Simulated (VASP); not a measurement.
Data:

```
CELL_PARAMETERS angstrom
      0.00000     2.18970     2.18970
      2.18970     0.00000     2.18970
      2.18970     2.18970     0.00000
ATOMIC_POSITIONS crystal
  Si 0.00000 0.00000 0.00000
  C  0.25000 0.25000 0.25000
```

Calculation: PBE GGA, VASP's PBE PAW potentials (set 64) (plane waves; VASP). Run with 600 eV cut-off, 10×10×10 Γ-centred mesh, Gaussian smearing of 0.050 eV, potentials Si C.

Each row applies one change to this cell, which was relaxed at other settings and keeps the small stress of the first row; at a fixed cut-off the stress holds a Pulay part, so it need not integrate to ΔE exactly. Stress is in GPa, positive when the cell is compressed; gaps are those on the k-mesh, and 0.00 means metallic.

```tsv
change	ΔE (meV/atom)	σxx	σyy	σzz	largest shear component, with its sign (GPa)	gap (eV)
none	0.0	-0.14	-0.14	-0.14	0.00	1.37
biaxial strain of -1.5 % in the yz plane	___	___	___	___	___	___
shear strain γ_yz = -2.0 % with the ions relaxed	3.1	-0.14	-0.05	-0.05	4.82	1.25
uniaxial strain of +2.0 % along x	___	___	___	___	___	___
isotropic strain of -0.5 %	1.6	3.15	3.15	3.15	0.00	1.36
uniaxial strain of +0.5 % along z	0.3	-0.76	-0.76	-2.05	0.00	1.35
uniaxial strain of +0.5 % along x	0.3	-2.05	-0.76	-0.76	0.00	1.35
isotropic strain of -3.0 %	61.7	23.02	23.02	23.02	0.00	1.28
```

Q: Some entries are withheld; supply them.

A: 
- biaxial strain of -1.5 % in the yz plane, ΔE (meV/atom): 7.8
- biaxial strain of -1.5 % in the yz plane, σxx: 3.97
- biaxial strain of -1.5 % in the yz plane, σyy: 7.99
- biaxial strain of -1.5 % in the yz plane, σzz: 7.99
- biaxial strain of -1.5 % in the yz plane, largest shear component, with its sign (GPa): 0.00
- biaxial strain of -1.5 % in the yz plane, gap (eV): 1.26
- uniaxial strain of +2.0 % along x, ΔE (meV/atom): 5.0
- uniaxial strain of +2.0 % along x, σxx: -7.71
- uniaxial strain of +2.0 % along x, σyy: -2.45
- uniaxial strain of +2.0 % along x, σzz: -2.45
- uniaxial strain of +2.0 % along x, largest shear component, with its sign (GPa): 0.00
- uniaxial strain of +2.0 % along x, gap (eV): 1.29

Failed runs are left out, and for metals the shear rows, which the mesh's noise covers.

The compound is SiC in the zinc blende structure.
